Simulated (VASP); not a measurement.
Here is the system:

```
CELL_PARAMETERS angstrom
     -0.04401     2.20055     2.20055
      2.15654     0.00000     2.15654
      2.20055     2.20055    -0.04401
ATOMIC_POSITIONS crystal
  Al 0.00000 0.00000 0.00000
  N  0.25000 0.25000 0.25000
```

Level of theory: PBE GGA, VASP's PBE PAW potentials (set 64) (plane waves; VASP). Run with 600 eV cut-off, 10×10×10 Γ-centred mesh, Gaussian smearing of 0.050 eV, potentials Al N.

**Question.** Estimate the energy per atom (σ→0).

**Answer.** 
The energy per atom (σ→0) comes out as -715.2 kJ/mol-atom.

Only differences to runs with the same potentials and settings are physical.

The compound is AlN in the zinc blende structure, a metastable form; wurtzite is the usual one. This cell was strained or had an atom moved on purpose.
